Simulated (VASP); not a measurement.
Method: PBE GGA, VASP's PBE PAW potentials (set 64) (plane waves; VASP).

VASP input:

**KPOINTS**
```
Automatic mesh
0
Gamma
15 15 8
0 0 0
```

### INCAR
```
SYSTEM = Co
PREC = Accurate
ENCUT = 400
EDIFF = 1E-6
NELM = 100
ALGO = Normal
LREAL = .FALSE.
LASPH = .TRUE.
ISMEAR = 1
SIGMA = 0.1
GGA = PE
LMAXMIX = 4
ISPIN = 2
MAGMOM = 1.8 1.8
LORBIT = 10
LWAVE = .FALSE.
LCHARG = .FALSE.
ISIF = 2
NUPDOWN = 0
```

File POSCAR:
```
Co
3.9993650
  0.3170435807  -0.5449055037   0.0000000000
  0.3170435807   0.5449055037   0.0000000000
  0.0000000000   0.0000000000   1.0000000000
Co
2
Cart
  0.3170435807   0.1816355312   0.2500000000
  0.3344182030  -0.1816355312   0.7500000000
```

POTCAR, in this order: Co (PBE.64 set). Program: vasp_std.

Q: What does the run give for the energy per atom (σ→0), cell moment, pressure, largest force?

A: 
```json
{
 "energy per atom (σ→0)": "-6.776 eV/atom",
 "cell_moment": "0.00 μB",
 "pressure": "-155.7 kbar",
 "largest_force": "0.235 eV/Å"
}
```

**OSZICAR**
```
...
DAV:   6    -0.140702202670E+02    0.86370E+00   -0.14965E+01 36084   0.790E+01    0.726E+00
DAV:   7    -0.135892799382E+02    0.48094E+00   -0.23214E+00 36441   0.294E+01    0.170E+00
DAV:   8    -0.135610951451E+02    0.28185E-01   -0.33774E-02 48591   0.294E+00    0.773E-01
DAV:   9    -0.135539570057E+02    0.71381E-02   -0.15180E-03 43701   0.494E-01    0.322E-01
DAV:  10    -0.135526119327E+02    0.13451E-02   -0.12719E-04 46293   0.119E-01    0.109E-01
DAV:  11    -0.135523402018E+02    0.27173E-03   -0.66867E-05 47199   0.109E-01    0.332E-02
DAV:  12    -0.135523411320E+02   -0.93014E-06   -0.71034E-06 36825   0.281E-02
   1 F= -.13552341E+02 E0= -.13552277E+02  d E =-.192526E-03  mag=    -0.0001
```

The compound is Co in the hcp structure. The cell was not relaxed at this level, atoms are displaced from their ideal sites. The run is one of a series of settings (NUPDOWN = 0 against the base run), some of them coarse on purpose. NUPDOWN = 0 holds the total moment at zero, and both sites end without a moment. These results are thus for non-magnetic Co, not for its ferromagnetic ground state.
